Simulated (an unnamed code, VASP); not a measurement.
# SiC (wurtzite SiC, size series): VASP beside the unnamed code

Aim: how closely do two programs agree when they are given the same cell, functional and k mesh? The cell is taken from a series of runs on this material, whose earlier steps may have relaxed, scaled, displaced or heated it; both programs get it as it stands.

Method: plane waves, with VASP 6.6.1 beside it; PBE, in the unnamed code.

**1. The starting structure**

The cell holds 72 atoms: 36 Si and 36 C. Cell: a = 9.228 Å, b = 9.228 Å, c = 10.096 Å, α = 90.0°, β = 90.0°, γ = 120.0°. It derives from SiC (wurtzite), repeated 3×3×2. As first built, before any earlier steps moved the atoms or strained the cell (in the runner's words): wurtzite SiC (a = 3.076 A, c = 5.048 A), 3 x 3 x 2 conventional cells; ideal positions.

**2. The unnamed code: single point, PBE, pair 1**

The unnamed code runs on its default PAW (the set named soft_2) files.

A single point takes one fixed geometry, so differences don't come from the geometry; what else differs is listed under the comparison.

Contents of input.yaml:

```yaml
crystal:
  lattice:
    - [9.228, 0.0, 0.0]
    - [-4.614, 7.99168, 0.0]
    - [0.0, 0.0, 10.096]
  atoms:
    - { symbol: Si, position: [0.0, 0.0, 0.0] }
    - { symbol: C, position: [0.11111, 0.22222, 0.0625] }
    - { symbol: Si, position: [0.11111, 0.22222, 0.25] }
    - { symbol: C, position: [0.0, 0.0, 0.3125] }
    - { symbol: Si, position: [0.0, 0.0, 0.5] }
    - { symbol: C, position: [0.11111, 0.22222, 0.5625] }
    - { symbol: Si, position: [0.11111, 0.22222, 0.75] }
    - { symbol: C, position: [0.0, 0.0, 0.8125] }
    - { symbol: Si, position: [0.0, 0.33333, 0.0] }
    - { symbol: C, position: [0.11111, 0.55556, 0.0625] }
    - { symbol: Si, position: [0.11111, 0.55556, 0.25] }
    - { symbol: C, position: [0.0, 0.33333, 0.3125] }
    - { symbol: Si, position: [0.0, 0.33333, 0.5] }
    - { symbol: C, position: [0.11111, 0.55556, 0.5625] }
    - { symbol: Si, position: [0.11111, 0.55556, 0.75] }
    - { symbol: C, position: [0.0, 0.33333, 0.8125] }
    - { symbol: Si, position: [0.0, 0.66667, 0.0] }
    - { symbol: C, position: [0.11111, 0.88889, 0.0625] }
    - { symbol: Si, position: [0.11111, 0.88889, 0.25] }
    - { symbol: C, position: [0.0, 0.66667, 0.3125] }
    - { symbol: Si, position: [0.0, 0.66667, 0.5] }
    - { symbol: C, position: [0.11111, 0.88889, 0.5625] }
    - { symbol: Si, position: [0.11111, 0.88889, 0.75] }
    - { symbol: C, position: [0.0, 0.66667, 0.8125] }
    - { symbol: Si, position: [0.33333, 0.0, 0.0] }
    - { symbol: C, position: [0.44444, 0.22222, 0.0625] }
    - { symbol: Si, position: [0.44444, 0.22222, 0.25] }
    - { symbol: C, position: [0.33333, 0.0, 0.3125] }
    - { symbol: Si, position: [0.33333, 0.0, 0.5] }
    - { symbol: C, position: [0.44444, 0.22222, 0.5625] }
    - { symbol: Si, position: [0.44444, 0.22222, 0.75] }
    - { symbol: C, position: [0.33333, 0.0, 0.8125] }
    - { symbol: Si, position: [0.33333, 0.33333, 0.0] }
    - { symbol: C, position: [0.44444, 0.55556, 0.0625] }
    - { symbol: Si, position: [0.44444, 0.55556, 0.25] }
    - { symbol: C, position: [0.33333, 0.33333, 0.3125] }
    - { symbol: Si, position: [0.33333, 0.33333, 0.5] }
    - { symbol: C, position: [0.44444, 0.55556, 0.5625] }
    - { symbol: Si, position: [0.44444, 0.55556, 0.75] }
    - { symbol: C, position: [0.33333, 0.33333, 0.8125] }
    - { symbol: Si, position: [0.33333, 0.66667, 0.0] }
    - { symbol: C, position: [0.44444, 0.88889, 0.0625] }
    - { symbol: Si, position: [0.44444, 0.88889, 0.25] }
    - { symbol: C, position: [0.33333, 0.66667, 0.3125] }
    - { symbol: Si, position: [0.33333, 0.66667, 0.5] }
    - { symbol: C, position: [0.44444, 0.88889, 0.5625] }
    - { symbol: Si, position: [0.44444, 0.88889, 0.75] }
    - { symbol: C, position: [0.33333, 0.66667, 0.8125] }
    - { symbol: Si, position: [0.66667, 0.0, 0.0] }
    - { symbol: C, position: [0.77778, 0.22222, 0.0625] }
    - { symbol: Si, position: [0.77778, 0.22222, 0.25] }
    - { symbol: C, position: [0.66667, 0.0, 0.3125] }
    - { symbol: Si, position: [0.66667, 0.0, 0.5] }
    - { symbol: C, position: [0.77778, 0.22222, 0.5625] }
    - { symbol: Si, position: [0.77778, 0.22222, 0.75] }
    - { symbol: C, position: [0.66667, 0.0, 0.8125] }
    - { symbol: Si, position: [0.66667, 0.33333, 0.0] }
    - { symbol: C, position: [0.77778, 0.55556, 0.0625] }
    - { symbol: Si, position: [0.77778, 0.55556, 0.25] }
    - { symbol: C, position: [0.66667, 0.33333, 0.3125] }
    - { symbol: Si, position: [0.66667, 0.33333, 0.5] }
    - { symbol: C, position: [0.77778, 0.55556, 0.5625] }
    - { symbol: Si, position: [0.77778, 0.55556, 0.75] }
    - { symbol: C, position: [0.66667, 0.33333, 0.8125] }
    - { symbol: Si, position: [0.66667, 0.66667, 0.0] }
    - { symbol: C, position: [0.77778, 0.88889, 0.0625] }
    - { symbol: Si, position: [0.77778, 0.88889, 0.25] }
    - { symbol: C, position: [0.66667, 0.66667, 0.3125] }
    - { symbol: Si, position: [0.66667, 0.66667, 0.5] }
    - { symbol: C, position: [0.77778, 0.88889, 0.5625] }
    - { symbol: Si, position: [0.77778, 0.88889, 0.75] }
    - { symbol: C, position: [0.66667, 0.66667, 0.8125] }
kpoints:
  mp_grid: { grid: [1, 1, 1] }
hamiltonian:
  xc: pbe
scf:
  occupations: { method: fermi_dirac, width: 0.025 }
output:
  forces: true
```

The run is started by

```bash
$ dft run input.yaml --threads 4 --pin off --max-ram 8192MiB --backend cpu --events-out ev --progress --plain --runs-dir out
```

Numbers of over 12 decimals in the logs are rounded to 6 here.

What it wrote:

```text
Warning: the atoms were moved onto the symmetric positions of the space group found under crystal.symmetry.tolerance 1.0e-5 (fractional; no operation is sought that the atoms, as they stand in a round, miss by more than twice it, and no atom is moved by as much as it), and the run uses the moved positions. Before a round's move an operation carried an atom to 1.08e-4 Å from where it should land, the largest such dist [...]
[...]
Engine: dft, aarch64-unknown-linux-gnu
Pseudopotentials: kind: paw
Pseudopotential: Si, paw, valence charge 4, recommended cutoff 420 eV (normal), Si.paw
Pseudopotential: C, paw, valence charge 4, recommended cutoff 420 eV (normal), C.paw
Functional definition: PBE
  parameter kappa = 0.804
  parameter beta = 0.066725
  exchange = pbe_x(kappa = kappa, mu = beta*pi^2/3)
  correlation = pbe_c(beta = beta)
Crystal: 72 atoms, lattice volume = 744.552 Å³
Basis set: ecut = 420 eV, 14493 PW (Γ), exchange–correlation on 128×128×144 points (8 copies of the dense FFT grid, shifted against one another)
Bands: 216, of which v1, the nominal top of the filled ones, is band 144 counted from 1 (143 counted from 0)
Symmetry: 216 space group operations
Space group: P63mc (ITA 186), of the structure as read, at distance tolerance 9.1e-5 Å
k-points: 1
Non-local potential: Si, projectors of the file, l = 0: 2, l = 1: 2, l = 2: 2
Non-local potential: C, projectors of the file, l = 0: 2, l = 1: 2, l = 2: 1
PAW form: soft (Blöchl's): semilocal exchange-correlation on the pseudo side does not see the compensation charge
PAW one-centre angular grid: Si, 110 points (default); XC on 64 Gauss nodes
PAW one-centre angular grid: C, 110 points (default); XC on 64 Gauss nodes
Initial density: superposition of atomic densities (neutral atoms: chi_scale 0, normalization atom), corrected by the library's trained network
Initial wavefunctions: pseudopotential atomic-orbital guess
Functional: x = pbe(κ = 0.804, μ = 0.219515), c = pbe(β = 0.066725)
SCF iter   1: F=—  HF=-31928.359131 eV  |F-HF|=—  |Δ(HF+E_count)|=         —  Δρ=6.10e-3  dr2=1.86e-1  ethr=1.77e-3  ⟨swp⟩=6.0  Hψ=881  notcnv=0  defer=44
preconditioner: auto → Resta (q_TF=auto, 2.329 Å⁻¹)  ε∞=4.9  [insulator: Δε(μ)=2.224 eV  Ē_g=11.650 eV  σ=0.025 eV  W_gap=1.00  n_scr=156 (ndim 8)  ℏωp=23.1 eV  f_vac=0.000  D(μ)=0.00/eV (n_scr^D=0)  ε∞_Penn≈4.9]
SCF iter   2: F=—  HF=-31928.326313 eV  |F-HF|=—  |Δ(HF+E_count)|=   3.28e-2  Δρ=3.05e-3  dr2=3.61e-2  ethr=6.47e-5  ⟨swp⟩=2.0  Hψ=320  notcnv=0  defer=64
SCF iter   3: F=—  HF=-31928.325046 eV  |F-HF|=—  |Δ(HF+E_count)|=   1.27e-3  Δρ=7.50e-4  dr2=2.86e-3  ethr=1.25e-5  ⟨swp⟩=1.0  Hψ=152  notcnv=0  defer=14
automatic band count: iteration 3 solves 166 bands in place of 216: the levels show a gap, and the empty bands left out lie too high to hold charge; the band table lists the bands solved (type scf.n_extra_bands for more)
SCF iter   4: F=—  HF=-31928.325425 eV  |F-HF|=—  |Δ(HF+E_count)|=   3.79e-4  Δρ=1.15e-4  dr2=7.53e-5  ethr=9.94e-7  ⟨swp⟩=2.0  Hψ=296  notcnv=0  defer=14
SCF iter   5: F=—  HF=-31928.326656 eV  |F-HF|=—  |Δ(HF+E_count)|=   1.23e-3  Δρ=1.28e-5  dr2=1.21e-6  ethr=2.61e-8  ⟨swp⟩=2.0  Hψ=277  notcnv=0  defer=14
SCF iter   6: F=-31928.326657 eV  HF=-31928.326657 eV  |F-HF|=5.20e-8  |Δ(HF+E_count)|=   1.27e-6  Δρ=2.78e-6  dr2=5.11e-8  ethr=3.47e-11  ⟨swp⟩=5.0  Hψ=664  notcnv=0
SCF 1 converged in 6 iterations: F = -31928.326657 eV  dr2 = 5.11e-8
  greatest PAW one-centre occupation: 0.637 electrons in one spin orbital (limit 2), on the C atom at site 71 (counted from 0), in its partial waves of l = 0
SCF converged after 6 iterations
Free energy (F): -31928.326657 eV
Harris-Foulkes:  -31928.326657 eV  (|F-HF|=5.20e-8)
Internal energy: -31928.326657 eV  (E = F + TS)
E sigma→0 (E₀):  -31928.326657 eV
Fermi energy:    10.820718 eV
--- Per-component energies (eV) ---
  E_band       = 1062.015694
  E_kinetic    = 4923.745348
  E_local      = -3819.493337  (includes V_loc(G=0)·N_el)
  E_nonlocal   = 1857.491690
  E_hartree    = 1188.848208
  E_xc         = -3800.286909
  E_vxc        = -3940.551864  (∫ρ·V_xc dr)
  E_paw        = -22039.358939  (= ΣΔE_a)
  E_vpaw       = -336.870766  (= ΣTr[D̂ρ^β])
  E_aug_tail   = 0.000491  (compensation charges beyond the density's cutoff)
  E_ewald      = -10239.273209
  E_smearing   = -0.000000  (= −TS)
  E_closure    = -0.000000  (closes the sum)
  Σ components = -31928.326657   (vs F -31928.326657, Δ=0.00e0)
--- Forces (eV/Å), atoms counted from 1 ---
  atom   1  Si     0.00000000     0.00000000     0.23432335
  atom   2  C     -0.00000000    -0.00000000    -0.23431447
  atom   3  Si    -0.00000000     0.00000000     0.23432335
  atom   4  C      0.00000000    -0.00000000    -0.23431447
  atom   5  Si    -0.00000000     0.00000000     0.23432335
  atom   6  C      0.00000000    -0.00000000    -0.23431447
  atom   7  Si    -0.00000000     0.00000000     0.23432335
  atom   8  C     -0.00000000    -0.00000000    -0.23431447
  atom   9  Si    -0.00000000     0.00000000     0.23432335
  atom  10  C     -0.00000000    -0.00000000    -0.23431447
  atom  11  Si     0.00000000     0.00000000     0.23432335
  atom  12  C     -0.00000000    -0.00000000    -0.23431447
  atom  13  Si    -0.00000000     0.00000000     0.23432335
  atom  14  C     -0.00000000    -0.00000000    -0.23431447
  atom  15  Si    -0.00000000     0.00000000     0.23432335
  atom  16  C     -0.00000000    -0.00000000    -0.23431447
  atom  17  Si     0.00000000     0.00000000     0.23432335
  atom  18  C      0.00000000    -0.00000000    -0.23431447
  atom  19  Si    -0.00000000     0.00000000     0.23432335
  atom  20  C      0.00000000    -0.00000000    -0.23431447
  atom  21  Si    -0.00000000     0.00000000     0.23432335
  atom  22  C      0.00000000    -0.00000000    -0.23431447
  atom  23  Si     0.00000000     0.00000000     0.23432335
  atom  24  C      0.00000000    -0.00000000    -0.23431447
[...]
atom  65  Si    -0.00000000     0.00000000     0.23432335
  atom  66  C      0.00000000    -0.00000000    -0.23431447
  atom  67  Si    -0.00000000     0.00000000     0.23432335
  atom  68  C      0.00000000    -0.00000000    -0.23431447
  atom  69  Si    -0.00000000     0.00000000     0.23432335
  atom  70  C     -0.00000000    -0.00000000    -0.23431447
  atom  71  Si     0.00000000     0.00000000     0.23432335
  atom  72  C      0.00000000    -0.00000000    -0.23431447
  max |Σ_I F_I| component: 3.20e-4 eV/Å
```

Run time: 2.7 s. Hardware: 4 threads of Arm Neoverse V1, shared host; peak memory 0.79 GiB.

The column dr2 measures how far the density is from self-consistency, as an energy; F and HF (Harris–Foulkes) agree once it is small.

**3. VASP: single point, PBE, pair 1**

The same cell, functional, mesh and smearing now go to VASP, with its own data sets.

Lines of VASP's logs that name or quote its potential files are left out.

Contents of INCAR:

```
SYSTEM = SiC
PREC = Accurate
ENCUT = 520
EDIFF = 1E-06
NELM = 120
ISMEAR = -1
SIGMA = 0.025
LREAL = Auto
ALGO = Normal
GGA = PE
NBANDS = 200
LORBIT = 11
LWAVE = .FALSE.
LCHARG = .FALSE.
ISIF = 2
LASPH = .TRUE.
GGA_COMPAT = .FALSE.
EFERMI = MIDGAP
NCORE = 2
```

Contents of POSCAR:

```
SiC
1.0
    9.2280000000      0.0000000000      0.0000000000
   -4.6140000000      7.9916800000      0.0000000000
    0.0000000000      0.0000000000     10.0960000000
Si C
36 36
Direct
    0.0000011111      0.0000022222      0.0000000000
    0.1111122222      0.2222244444      0.2500000000
    0.0000011111      0.0000022222      0.5000000000
    0.1111122222      0.2222244444      0.7500000000
    0.0000011111      0.3333355556      0.0000000000
    0.1111122222      0.5555577778      0.2500000000
    0.0000011111      0.3333355556      0.5000000000
    0.1111122222      0.5555577778      0.7500000000
    0.0000011111      0.6666688889      0.0000000000
    0.1111122222      0.8888911111      0.2500000000
    0.0000011111      0.6666688889      0.5000000000
    0.1111122222      0.8888911111      0.7500000000
    0.3333344444      0.0000022222      0.0000000000
    0.4444455556      0.2222244444      0.2500000000
    0.3333344444      0.0000022222      0.5000000000
    0.4444455556      0.2222244444      0.7500000000
    0.3333344444      0.3333355556      0.0000000000
    0.4444455556      0.5555577778      0.2500000000
    0.3333344444      0.3333355556      0.5000000000
    0.4444455556      0.5555577778      0.7500000000
    0.3333344444      0.6666688889      0.0000000000
    0.4444455556      0.8888911111      0.2500000000
    0.3333344444      0.6666688889      0.5000000000
    0.4444455556      0.8888911111      0.7500000000
    0.6666677778      0.0000022222      0.0000000000
    0.7777788889      0.2222244444      0.2500000000
    0.6666677778      0.0000022222      0.5000000000
    0.7777788889      0.2222244444      0.7500000000
    0.6666677778      0.3333355556      0.0000000000
    0.7777788889      0.5555577778      0.2500000000
    0.6666677778      0.3333355556      0.5000000000
    0.7777788889      0.5555577778      0.7500000000
    0.6666677778      0.6666688889      0.0000000000
    0.7777788889      0.8888911111      0.2500000000
    0.6666677778      0.6666688889      0.5000000000
    0.7777788889      0.8888911111      0.7500000000
    0.1111122222      0.2222244444      0.0625000000
    0.0000011111      0.0000022222      0.3125000000
    0.1111122222      0.2222244444      0.5625000000
    0.0000011111      0.0000022222      0.8125000000
    0.1111122222      0.5555577778      0.0625000000
    0.0000011111      0.3333355556      0.3125000000
    0.1111122222      0.5555577778      0.5625000000
    0.0000011111      0.3333355556      0.8125000000
    0.1111122222      0.8888911111      0.0625000000
    0.0000011111      0.6666688889      0.3125000000
    0.1111122222      0.8888911111      0.5625000000
    0.0000011111      0.6666688889      0.8125000000
    0.4444455556      0.2222244444      0.0625000000
    0.3333344444      0.0000022222      0.3125000000
    0.4444455556      0.2222244444      0.5625000000
    0.3333344444      0.0000022222      0.8125000000
    0.4444455556      0.5555577778      0.0625000000
    0.3333344444      0.3333355556      0.3125000000
    0.4444455556      0.5555577778      0.5625000000
    0.3333344444      0.3333355556      0.8125000000
    0.4444455556      0.8888911111      0.0625000000
    0.3333344444      0.6666688889      0.3125000000
    0.4444455556      0.8888911111      0.5625000000
    0.3333344444      0.6666688889      0.8125000000
    0.7777788889      0.2222244444      0.0625000000
    0.6666677778      0.0000022222      0.3125000000
    0.7777788889      0.2222244444      0.5625000000
    0.6666677778      0.0000022222      0.8125000000
    0.7777788889      0.5555577778      0.0625000000
    0.6666677778      0.3333355556      0.3125000000
    0.7777788889      0.5555577778      0.5625000000
    0.6666677778      0.3333355556      0.8125000000
    0.7777788889      0.8888911111      0.0625000000
    0.6666677778      0.6666688889      0.3125000000
    0.7777788889      0.8888911111      0.5625000000
    0.6666677778      0.6666688889      0.8125000000
```

Contents of KPOINTS:

```
Automatic mesh
0
Gamma
1 1 1
0 0 0
```

Potentials, in the order of the species: Si and C (PBE family, release 64).

The run is started by

```bash
$ mpirun -np 8 vasp_gam
```

What it wrote:

```text
[banner, memory and clock lines left out]
running    8 mpi-ranks, on    1 nodes
[...]
LDA part: xc-table for (Slater+PW92), standard interpolation
 POSCAR, INCAR and KPOINTS ok, starting setup
[...]
entering main loop
       N       E                     dE             d eps       ncg     rms          rms(c)
DAV:   1     0.167273043051E+04    0.16727E+04   -0.15091E+05   400   0.138E+03
DAV:   2    -0.427460469364E+03   -0.21002E+04   -0.19480E+04   520   0.276E+02
DAV:   3    -0.599748177987E+03   -0.17229E+03   -0.17033E+03   488   0.767E+01
DAV:   4    -0.603899669193E+03   -0.41515E+01   -0.41341E+01   488   0.130E+01
[...]
DAV:  12    -0.532776769293E+03   -0.14893E-04   -0.86304E-05   496   0.169E-02    0.145E-02
DAV:  13    -0.532776781205E+03   -0.11911E-04   -0.82911E-06   464   0.589E-03    0.112E-02
DAV:  14    -0.532776780469E+03    0.73550E-06   -0.15572E-07   288   0.934E-04
   1 F= -.53277678E+03 E0= -.53277678E+03  d E =-.569231E-18
```

Parts of OUTCAR (step 3):

```text
 POSITION                                       TOTAL-FORCE (eV/Angst)
 -----------------------------------------------------------------------------------
     -0.00000      0.00002      0.00000        -0.000000      0.000000      0.234916
      0.00000      1.77595      2.52400        -0.000000      0.000000      0.234916
     -0.00000      0.00002      5.04800        -0.000000      0.000000      0.234916
      0.00000      1.77595      7.57200        -0.000000     -0.000000      0.234916
     -1.53800      2.66391      0.00000         0.000000     -0.000000      0.234916
     -1.53800      4.43984      2.52400        -0.000000     -0.000000      0.234916
     -1.53800      2.66391      5.04800        -0.000000      0.000000      0.234916
     -1.53800      4.43984      7.57200        -0.000000     -0.000000      0.234916
     -3.07600      5.32780      0.00000         0.000000     -0.000000      0.234916
     -3.07600      7.10373      2.52400        -0.000000      0.000000      0.234916
     -3.07600      5.32780      5.04800        -0.000000      0.000000      0.234916
     -3.07600      7.10373      7.57200        -0.000000     -0.000000      0.234916
      3.07600      0.00002      0.00000        -0.000000      0.000000      0.234916
      3.07600      1.77595      2.52400        -0.000000      0.000000      0.234916
[...]
-----------------------------------------------------------------------------------
    total drift:                               -0.000000     -0.101133     -0.017797

  FREE ENERGIE OF THE ION-ELECTRON SYSTEM (eV)
  ---------------------------------------------------
  free  energy   TOTEN  =      -532.7767804691 eV

  energy  without entropy=     -532.7767804691  energy(sigma->0) =     -532.77678047
```

The run ends at a pressure of 4.16 GPa, with forces up to 0.23 eV/Å.

**4. Differences**

Known differences besides the potentials themselves: the cutoff is 420 eV in the unnamed code and 520 eV in VASP (PREC = Accurate, projectors in real space). Total energies have different zeros and are not compared.

Both answers:

```
              quantity  unnamed  VASP  difference
gap on the k mesh (eV)   2.178  2.174      +0.004
```

Forces on 10 of the 72 atoms, those with the largest forces and the largest differences (eV/Å; atoms numbered as in POSCAR):

```
atom       unnamed x, y, z          VASP x, y, z
 Si1   0.000, 0.000, 0.234   0.000, 0.000, 0.235
 Si2   0.000, 0.000, 0.234   0.000, 0.000, 0.235
 Si3   0.000, 0.000, 0.234   0.000, 0.000, 0.235
 Si4   0.000, 0.000, 0.234   0.000, 0.000, 0.235
 Si5   0.000, 0.000, 0.234   0.000, 0.000, 0.235
 Si6   0.000, 0.000, 0.234   0.000, 0.000, 0.235
 Si7   0.000, 0.000, 0.234   0.000, 0.000, 0.235
 C49  0.000, 0.000, -0.234  0.000, 0.000, -0.235
 C50  0.000, 0.000, -0.234  0.000, 0.000, -0.235
 C51  0.000, 0.000, -0.234  0.000, 0.000, -0.235
```

The forces differ by 0.3 meV/Å r.m.s., which is 0.3 % of the r.m.s. force of 0.136 eV/Å (both taken over all components). A gap on the mesh is an upper bound, since the band edges may lie between its points.

(Part 1 of 2 ends here.)

[Lines on the potential files, build, host, timing and source positions are cut from VASP's logs without a mark.]

[Logs are printed without paths, hosts, clocks, repeated set-up lines and the standing remarks that a program may print on its own settings, such as how far it seeks lower states.]

[Hosts, paths, dates, database ids (printed as entryN), source tags and the programs' standing remarks are cut or masked in the printed files.]

[VASP runs that did not converge can be left out without a line of their own.]
